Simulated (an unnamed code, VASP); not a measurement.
# P (blue phosphorene monolayer): VASP beside the unnamed code

Wanted: the spread between two codes on one cell, functional and k mesh. The structure shown is the end of the unnamed-code relaxation below.

Method: plane waves, with VASP 6.6.1 beside it; PBE with D3(BJ), in the unnamed code.

## (1) The structure

The cell holds 2 atoms: 2 P. Its edges and angles: a = 3.254 Å, b = 3.254 Å, c = 26.280 Å, α = 90.0°, β = 90.0°, γ = 120.0°. Vacuum lies along c. The height across the vacuum is the one that the program set for its solve, not the one typed.

Structure file:

```cif
data_structure
_symmetry_space_group_name_H-M 'P 1'
_symmetry_Int_Tables_number 1
_cell_length_a 3.2535
_cell_length_b 3.2535
_cell_length_c 26.2800
_cell_angle_alpha 90.000
_cell_angle_beta 90.000
_cell_angle_gamma 120.000
_cell_volume 240.92
loop_
_atom_site_label
_atom_site_type_symbol
_atom_site_fract_x
_atom_site_fract_y
_atom_site_fract_z
_atom_site_occupancy
P1 P 0.66667 0.33333 0.34236 1
P2 P 0.33333 0.66667 0.38976 1
```

## (2) the unnamed code: relaxation, PBE with D3(BJ)

The unnamed code runs on its default PAW (the set named soft_2) files.

This run makes the geometry at which the two programs are then compared.

File input.yaml:

```yaml
crystal:
  lattice:
    - [3.28, 0.0, 0.0]
    - [-1.64, 2.8405633244, 0.0]
    - [0.0, 0.0, 19.24]
  atoms:
    - { symbol: P, position: [0.6666666667, 0.3333333333, 0.4677754678] }
    - { symbol: P, position: [0.3333333333, 0.6666666667, 0.5322245322] }
  periodic: [true, true, false]
kpoints:
  mp_grid: { grid: [12, 12, 1] }
hamiltonian:
  xc: pbe
  dispersion: d3bj
scf:
  occupations: { method: fermi_dirac, width: 0.05 }
  convergence: { dr2_threshold: 1.0e-09 }
relax:
  f_tol: 0.004
  max_steps: 90
  cell: {}
output:
  write_potential: true
  write_density: true
  volumetric_format: npy
```

Command:

```console
> dft run input.yaml --threads 4 --pin off --max-ram 6144MiB --backend cpu --events-out ev --progress --plain --runs-dir out
```

Numbers of over 12 decimals in the logs are rounded to 6 here.

Log:

```text
Warning: crystal.periodic: the lattice vector that does not repeat stood 0.000° off the slab's normal, 19.240 Å along it as the deck builds it. The run solves the slab on a vector along the normal, 26.280 Å long, with every atom where it was (on the deck's vector they left 18.00 Å outside them, and the widest stretch free of ions among them is 1.24 Å). A fractional position that the run reports is one of the run's ce [...]
Warning: relax.cell: scf.convergence.dr2_threshold = 1e-9 eV is looser than the 1.5830599919e-10 eV advised for a relaxation that steers and ends on the stress (1e-10 eV for each atom of the cell: 2, times the square of relax.cell.stress_2d_tol = 0.05 N/m over 11.2 Å (the atoms' height at the walk's start and 5 Å past either face), 4.448e-2 GPa, over a crystal's default 0.05). What an SCF threshold leaves in a stress goes as its square root, and in the free energy as the threshold itself, and one threshold admits the most on a small cell: [figures from the program's tests cut] Set scf.convergence.dr2_threshold to 1.5830599919e-10 eV or tighter. [rest of the remark cut]
crystal.periodic: the lattice vector that does not repeat stood 0.000° off the slab's normal, 19.240 Å along it as the deck builds it. The run solves the slab on a vector along the normal, 26.280 Å long, with every atom where it was (on the deck's vector they left 18.00 Å outside them, and the widest stretch free of ions among them is 1.24 Å). A fractional position that the run reports is one of the run's cell, which [...]
Engine: dft, aarch64-unknown-linux-gnu
Pseudopotentials: kind: paw
Pseudopotential: P, paw, valence charge 5, recommended cutoff 420 eV (normal), P.paw
Functional definition: PBE
  parameter kappa = 0.804
  parameter beta = 0.066725
  exchange = pbe_x(kappa = kappa, mu = beta*pi^2/3)
  correlation = pbe_c(beta = beta)
Crystal: 2 atoms, lattice volume = 244.852 Å³
Basis set: ecut = 420 eV, 4875 PW (Γ), exchange–correlation on 48×48×360 points (8 copies of the dense FFT grid, shifted against one another)
Bands: 9, of which v1, the nominal top of the filled ones, is band 5 counted from 1 (4 counted from 0)
Symmetry: 12 space group operations
Space group: P-3m1 (ITA 164), of the structure as read, at distance tolerance 6.3e-5 Å
k-points: 19 of 144
Non-local potential: P, projectors of the file, l = 0: 2, l = 1: 2, l = 2: 2
PAW form: soft (Blöchl's): semilocal exchange-correlation on the pseudo side does not see the compensation charge
[...]
Crystal: 2 atoms, lattice volume = 241.550 Å³
Basis set: ecut = 420 eV, 4803 PW (Γ), exchange–correlation on 48×48×360 points (8 copies of the dense FFT grid, shifted against one another)
Initial density: handed on by an earlier stage of this run
Initial wavefunctions: those handed on with the density
iter 1 solved again at ethr=1.45e-5 eV; its pass at ethr=3.10e-3 eV (dr2=1.45e-3 eV) is discarded
SCF iter   1: F=—  HF=-1511.747235 eV  |F-HF|=—  |Δ(HF+E_count)|=         —  Δρ=4.82e-4  dr2=1.33e-3  ethr=1.45e-5  ⟨swp⟩=3.2  Hψ=2014  notcnv=0
preconditioner: auto → none  [insulator: Δε(μ)=1.967 eV  Ē_g=10.051 eV  σ=0.050 eV  W_gap=1.00  n_scr=12 (ndim 8)  ℏωp=7.6 eV  f_vac=0.769  D(μ)=0.00/eV (n_scr^D=0)  ε∞_Penn≈1.6]
SCF iter   2: F=—  HF=-1511.746710 eV  |F-HF|=—  |Δ(HF+E_count)|=   5.25e-4  Δρ=1.30e-4  dr2=2.60e-5  ethr=1.33e-5  ⟨swp⟩=2.0  Hψ=237  notcnv=0
SCF iter   3: F=—  HF=-1511.746703 eV  |F-HF|=—  |Δ(HF+E_count)|=   7.31e-6  Δρ=5.88e-5  dr2=4.66e-6  ethr=2.60e-7  ⟨swp⟩=2.8  Hψ=322  notcnv=0
SCF iter   4: F=—  HF=-1511.746704 eV  |F-HF|=—  |Δ(HF+E_count)|=   1.49e-6  Δρ=6.98e-6  dr2=9.57e-8  ethr=4.66e-8  ⟨swp⟩=2.6  Hψ=279  notcnv=0
SCF iter   5: F=—  HF=-1511.746690 eV  |F-HF|=—  |Δ(HF+E_count)|=   1.43e-5  Δρ=1.74e-6  dr2=1.11e-8  ethr=9.57e-10  ⟨swp⟩=3.3  Hψ=344  notcnv=0
SCF iter   6: F=-1511.746690 eV  HF=-1511.746690 eV  |F-HF|=2.31e-10  |Δ(HF+E_count)|=   4.65e-9  Δρ=3.24e-7  dr2=3.49e-10  ethr=1.00e-11  ⟨swp⟩=9.7  Hψ=1320  notcnv=0
SCF 2 converged in 6 iterations: F = -1511.746690 eV  dr2 = 3.49e-10
relax step   2: F+E_penalty+E_count = -1511.74668977 eV  Δ(F+E_penalty+E_count) = -2.540e-3 eV  max|allowed force component| = 1.622e-1 eV/Å  Δτ_max = 0.0073 Å  P = -0.221 N/m  Ω = 241.550 Å³  energy of the carried Pulay correction = +6.949e-5 eV  fix = [c, alpha, beta]  reactions: c -0.000 N/m  (6 SCF iters, accepted)
[...]
relax step   3: F+E_penalty+E_count = -1511.74609925 eV  Δ(F+E_penalty+E_count) = +5.905e-4 eV  max|allowed force component| = 1.957e-1 eV/Å  Δτ_max = 0.0092 Å  P = +0.377 N/m  Ω = 239.559 Å³  energy of the carried Pulay correction = +1.118e-4 eV  fix = [c, alpha, beta]  (6 SCF iters, rejected (line search))
[...]
relax step   4: F+E_penalty+E_count = -1511.74759819 eV  Δ(F+E_penalty+E_count) = -9.084e-4 eV  max|allowed force component| = 1.681e-3 eV/Å  Δτ_max = 0.0044 Å  P = -0.006 N/m  Ω = 240.916 Å³  energy of the carried Pulay correction = +8.294e-5 eV  fix = [c, alpha, beta]  reactions: c -0.000 N/m  (5 SCF iters, accepted)
[...]
relax step   5: F+E_penalty+E_count = -1511.74752740 eV  Δ(F+E_penalty+E_count) = +7.079e-5 eV  max|allowed force component| = 1.633e-3 eV/Å  Δτ_max = 0.0000 Å  P = -0.009 N/m  Ω = 240.916 Å³  fix = [c, alpha, beta]  reactions: c -0.000 N/m  stress off target by 8.67e-3 N/m on what of the cell is left free  SCF on the basis re-selected at this cell (its energy is not comparable with the rows above)  (3 SCF iters)
basis re-selected at this cell: Δ(F+E_penalty+E_count) = +7.079e-5 eV, ΔP = -0.002 N/m vs the last step (what re-selecting the basis moved, of the pressure what is left beyond the Pulay correction that the steps carried, after the strain that the cell walked since its last selection, with what the two solves' SCF thresholds leave and, on support functions, any second-order correction that the steps lacked; it is no m [...]
SCF converged after 3 iterations
Free energy (F): -1511.747527 eV
Harris-Foulkes:  -1511.747527 eV  (|F-HF|=6.08e-10)
Internal energy: -1511.747527 eV  (E = F + TS)
E sigma→0 (E₀):  -1511.747527 eV
Fermi energy:    -5.183441 eV
--- Per-component energies (eV) ---
  E_band       = -113.862320
  E_kinetic    = 139.163289
  E_local      = -5630.352587  (includes V_loc(G=0)·N_el)
  E_nonlocal   = 68.018705
  E_hartree    = 2722.307515
  E_xc         = -122.037689
  E_vxc        = -120.222787  (∫ρ·V_xc dr)
  E_paw        = -1138.686067  (= ΣΔE_a)
  E_vpaw       = -15.084000  (= ΣTr[D̂ρ^β])
  E_aug_tail   = 0.000007  (compensation charges beyond the density's cutoff)
  E_ewald      = 2450.266849
  E_disp       = -0.427550  (pairwise vdW)
  E_smearing   = -0.000000  (= −TS)
  E_closure    = 0.000000  (closes the sum)
  Σ components = -1511.747527   (vs F -1511.747527, Δ=0.00e0)
--- Forces (eV/Å), atoms counted from 1 ---
  atom   1  P      0.00000000     0.00000000     0.00163320
  atom   2  P      0.00000000    -0.00000000    -0.00163320
  max |Σ_I F_I| component: 7.40e-17 eV/Å
--- 2D stress c σ (N/m, compression-positive) ---
       -0.008673      -0.000000      -0.000000
       -0.000000      -0.008673       0.000000
       -0.000000       0.000000      -0.000000
  P = ½ c Tr σ = -0.0087 N/m
--- Band table (eV; the first three rows and the last of 19) ---
  k-point 0: bands = ["-20.3983", "-12.6359", "-6.6414", "-6.1982", "-6.1982", "-2.1704", "-2.1689", "-2.1689", "-0.8358"]
  k-point 1: bands = ["-20.2843", "-12.5560", "-7.0991", "-6.5722", "-6.4551", "-2.4777", "-1.8430 (-1.8430°)", "-1.3272", "-0.6829"]
  k-point 2: bands = ["-19.9446", "-12.3581", "-8.7297", "-7.0069", "-6.3939", "-3.1674", "-1.1941 (-1.1941°)", "-0.4601", "-0.2412"]
  k-point 18: bands = ["-15.8192", "-15.8192", "-11.5776", "-7.9031", "-7.9031", "-4.0387", "-0.6149", "-0.6149", "2.1624"]
  ° read free of the cell's end (the report's vacuum.weakly_bound_levels)
--- Relaxed structure (4 steps of the walk, 3 accepted, 1 SCFs on fresh bases) ---
  F+E_penalty+E_count = -1511.74752740 eV   max|allowed force component| = 1.633e-3 eV/Å   (the final SCF, on the basis selected at the relaxed cell)
  cell:  # Å, volume = 240.9160 Å³
    - [3.253530, 0.0, 0]
    - [-1.626765, 2.817640, 0]
    - [0, 0, 26.279999998112]
  atoms:
    - { symbol: P, position: [0.666667, 0.333333, 0.342356] }
    - { symbol: P, position: [0.333333, 0.666667, 0.389759] }
```

Run time: 4.2 s. Hardware: 4 threads of Arm Neoverse V2, shared host.

In the SCF lines HF is the Harris–Foulkes energy and dr2 the Hartree energy of the density residual, in eV; the loop may stop once dr2 is under the threshold and the program's other checks hold. Hψ counts applications of the Hamiltonian.

## (3) VASP: single point, PBE with D3(BJ)

The same cell, functional, mesh and smearing now go to VASP, with its own data sets.

Lines of VASP's logs that name or quote its potential files are left out.

File INCAR:

```
SYSTEM = P
PREC = Accurate
ENCUT = 400
EDIFF = 1E-06
NELM = 120
ISMEAR = -1
SIGMA = 0.05
LREAL = .FALSE.
ALGO = Normal
GGA = PE
IVDW = 12
NBANDS = 11
LORBIT = 11
LWAVE = .FALSE.
LCHARG = .FALSE.
ISIF = 2
LDIPOL = .TRUE.
IDIPOL = 3
DIPOL = 0.5 0.5 0.366
LVHAR = .TRUE.
LASPH = .TRUE.
GGA_COMPAT = .FALSE.
EFERMI = MIDGAP
NELMDL = -8
```

File POSCAR:

```
P
1.0
    3.2535303787      0.0000000000      0.0000000000
   -1.6267651893      2.8176399599      0.0000000000
    0.0000000000      0.0000000000     26.2799999981
P
2
Direct
    0.6666666666      0.3333333332      0.3423562061
    0.3333333332      0.6666666666      0.3897594713
```

File KPOINTS:

```
Automatic mesh
0
Gamma
12 12 1
0 0 0
```

Potentials, in the order of the species: P (PBE family, release 64).

Command:

```console
> mpirun -np 1 vasp_std
```

Log:

```text
[banner, memory and clock lines left out]
running    1 mpi-ranks, on    1 nodes
 distrk:  each k-point on    1 cores,    1 groups
 distr:  one band on    1 cores,    1 groups

 POSCAR found type information on POSCAR P
 POSCAR found :  1 types and       2 ions
 LDA part: xc-table for (Slater+PW92), standard interpolation
 POSCAR, INCAR and KPOINTS ok, starting setup
 FFT: planning ... GRIDC
 FFT: planning ... GRID_SOFT
 FFT: planning ... GRID
 WAVECAR not read
 entering main loop
       N       E                     dE             d eps       ncg     rms          rms(c)
DAV:   1     0.583942994205E+02    0.58394E+02   -0.26980E+03   418   0.486E+02
DAV:   2    -0.605032478119E+01   -0.64445E+02   -0.55861E+02   697   0.959E+01
DAV:   3    -0.107908033335E+02   -0.47405E+01   -0.47348E+01   631   0.361E+01
DAV:   4    -0.108318685150E+02   -0.41065E-01   -0.41048E-01   655   0.399E+00
DAV:   5    -0.108321728827E+02   -0.30437E-03   -0.30432E-03   613   0.340E-01
DAV:   6    -0.108321777421E+02   -0.48594E-05   -0.48599E-05   649   0.377E-02
DAV:   7    -0.108321777873E+02   -0.45235E-07   -0.44822E-07   641   0.316E-03
DAV:   8    -0.108321777880E+02   -0.73811E-09   -0.10578E-08   594   0.441E-04    0.708E+00
DAV:   9    -0.107601421146E+02    0.72036E-01   -0.51831E-02   545   0.114E+00    0.414E+00
DAV:  10    -0.107297858581E+02    0.30356E-01   -0.91763E-02   582   0.155E+00    0.253E-01
DAV:  11    -0.107299315978E+02   -0.14574E-03   -0.49122E-03   491   0.479E-01    0.962E-02
DAV:  12    -0.107299293870E+02    0.22108E-05   -0.23068E-04   601   0.975E-02    0.630E-02
DAV:  13    -0.107299260102E+02    0.33768E-05   -0.13361E-04   539   0.592E-02    0.132E-02
DAV:  14    -0.107299367416E+02   -0.10731E-04   -0.83244E-06   625   0.185E-02    0.142E-02
DAV:  15    -0.107300070199E+02   -0.70278E-04   -0.32826E-05   487   0.213E-02    0.294E-02
DAV:  16    -0.107300210242E+02   -0.14004E-04   -0.33441E-06   620   0.822E-03    0.144E-02
DAV:  17    -0.107300633717E+02   -0.42348E-04   -0.32322E-06   539   0.727E-03    0.126E-02
DAV:  18    -0.107300706922E+02   -0.73205E-05   -0.94299E-07   614   0.318E-03    0.717E-03
DAV:  19    -0.107300857600E+02   -0.15068E-04   -0.44397E-07   549   0.237E-03    0.486E-03
DAV:  20    -0.107300910733E+02   -0.53133E-05   -0.10038E-07   547   0.120E-03    0.489E-03
DAV:  21    -0.107300946091E+02   -0.35359E-05   -0.13263E-07   546   0.145E-03    0.160E-03
DAV:  22    -0.107300954838E+02   -0.87464E-06   -0.10235E-08   451   0.511E-04
   1 F= -.11157768E+02 E0= -.11157768E+02  d E =-.645205E-09
```

Parts of OUTCAR (step 3):

```text
ion  position               nearest neighbor table
   1  0.667  0.333  0.342-   2 2.25   2 2.25   2 2.25
   2  0.333  0.667  0.390-   1 2.25   1 2.25   1 2.25

  LATTYP: Found a hexagonal cell.
 ALAT       =     3.2535303787
 C/A-ratio  =     8.0773796274

 Subroutine GETGRP returns: Found 12 space group operations
 (whereof  6 operations were pure point group operations)

The static configuration has the point symmetry C_3v.
 The point group associated with its full space group is D_3d.

 Found     19 irreducible k-points:

   k-points           NKPTS =     19   k-points in BZ     NKDIM =     19   number of bands    NBANDS=     11

   dimension x,y,z NGX =    24 NGY =   24 NGZ =  180
   dimension x,y,z NGXF=    48 NGYF=   48 NGZF=  360

   ENCUT  =  400.0 eV  29.40 Ry    5.42 a.u.   5.31  5.31 42.86*2*pi/ulx,y,z

   NELECT =      10.0000    total number of electrons

 k-points in reciprocal lattice and weights: Automatic mesh
   0.00000000  0.00000000  0.00000000       0.007
   0.08333333  0.00000000  0.00000000       0.042
   0.16666667  0.00000000  0.00000000       0.042
   0.25000000  0.00000000  0.00000000       0.042
   0.33333333  0.00000000  0.00000000       0.042
   0.41666667 -0.00000000  0.00000000       0.042
   0.50000000  0.00000000  0.00000000       0.021
   0.08333333  0.08333333  0.00000000       0.042
   0.16666667  0.08333333  0.00000000       0.083
[...]
0.33333333  0.25000000  0.00000000       0.083
   0.33333333  0.33333333  0.00000000       0.014

 dipolmoment           0.000000      0.000000      0.000009 electrons x Angstroem

 average (electrostatic) potential at core
       1 -92.4034       2 -92.4034

 E-fermi :  -3.3683

 k-point     1 :       0.0000    0.0000    0.0000
  band No.  band energies     occupation
      1     -18.5566      2.00000
      2     -10.8472      2.00000
      3      -4.8420      2.00000
      4      -4.3651      2.00000
      5      -4.3651      2.00000
      6      -0.3387      0.00000
      7      -0.3387      0.00000
      8      -0.3002      0.00000
      9       0.9719      0.00000
     10       1.5285      0.00000
    ...

 k-point     2 :       0.0833    0.0000    0.0000
  band No.  band energies     occupation
      1     -18.4426      2.00000
      2     -10.7671      2.00000
      3      -5.2626      2.00000
      4      -4.7733      2.00000
      5      -4.6224      2.00000
      6      -0.6432      0.00000
      7      -0.0134      0.00000
      8       0.5289      0.00000
      9       1.1295      0.00000
     10       1.6465      0.00000
    ...

 k-point     3 :       0.1667    0.0000    0.0000
  band No.  band energies     occupation
      1     -18.1026      2.00000
      2     -10.5679      2.00000
      3      -6.8920      2.00000
      4      -5.1749      2.00000
      5      -4.5968      2.00000
      6      -1.3337      0.00000
      7       0.6326      0.00000
      8       1.3593      0.00000
      9       1.5825      0.00000
     10       2.1042      0.00000
    ...

 Edisp (eV)   -0.42767

  Total      -0.07941    -0.07941    -0.11657    -0.00000     0.00000     0.00000
  in kB      -0.52812    -0.52812    -0.77524    -0.00000     0.00000     0.00000
  external pressure =       -0.61 kB  Pullay stress =        0.00 kB

  energy-cutoff  :      400.00
  volume of cell :      240.92
      direct lattice vectors                 reciprocal lattice vectors
     3.253530379  0.000000000  0.000000000     0.307358433  0.177453474  0.000000000
    -1.626765189  2.817639960  0.000000000     0.000000000  0.354906948  0.000000000
     0.000000000  0.000000000 26.279999998     0.000000000  0.000000000  0.038051750

 POSITION                                       TOTAL-FORCE (eV/Angst)
 -----------------------------------------------------------------------------------
      1.62677      0.93921      8.99712         0.000000      0.000000      0.090116
     -0.00000      1.87843     10.24288        -0.000000     -0.000000     -0.090116
 -----------------------------------------------------------------------------------
    total drift:                                0.000000      0.000000      0.000046

  FREE ENERGIE OF THE ION-ELECTRON SYSTEM (eV)
  ---------------------------------------------------
  free  energy   TOTEN  =       -11.1577680564 eV

  energy  without entropy=      -11.1577680558  energy(sigma->0) =      -11.15776806

 vacuum level on the upper side and lower side of the slab         1.794         1.793

 total charge
# of ion       s       p       d       tot
------------------------------------------
    1        1.096   1.360   0.000   2.456
    2        1.096   1.360   0.000   2.456
--------------------------------------------------
tot          2.192   2.721   0.000   4.913

[... 3 further parts left out ...]
```

## (4) Comparison

Known differences besides the potentials themselves: the unnamed code cuts the interaction across the vacuum, VASP repeats the sheet with a dipole correction (LDIPOL); the cutoff is 420 eV in the unnamed code and 400 eV in VASP. Total energies have different zeros and are not compared.

Compared:

```
              quantity  unnamed  VASP  difference
gap on the k mesh (eV)   1.980  1.994      -0.014
```

Forces (eV/Å; atoms numbered as in POSCAR):

```
atom       unnamed x, y, z          VASP x, y, z
  P1   0.000, 0.000, 0.002   0.000, 0.000, 0.090
  P2  0.000, 0.000, -0.002  0.000, 0.000, -0.090
```

The forces differ by 51 meV/Å r.m.s., where the r.m.s. force is 0.001 eV/Å in the unnamed code and 0.052 eV/Å in VASP: the atoms lie near their places of rest in the unnamed code, so a percentage would say little (all taken over all components). A gap on the mesh is an upper bound, since the band edges may lie between its points. Where the cell holds vacuum, a pressure given here is an average over it and none of the material.

## (5) Results

```yaml
r_m_s_force_difference_single_point_pbe_with_d3_bj: 51 meV/Å
```

**Reading.** The r.m.s. force difference is 51 meV/Å (single point, PBE with D3(BJ)), beyond the 12 meV/Å picked in this series as the mark of a large difference. What causes the difference of the single point, PBE with D3(BJ) pair stays open here. How closely two codes agree says nothing of how well the functional describes the real material.

[Lines on the potential files, build, host, timing and source positions are cut from VASP's logs without a mark.]

[Logs are printed without paths, hosts, clocks, repeated set-up lines and the standing remarks that a program may print on its own settings, such as how far it seeks lower states.]

[Hosts, paths, dates, database ids (printed as entryN), source tags and the programs' standing remarks are cut or masked in the printed files.]

[VASP runs that did not converge can be left out without a line of their own.]
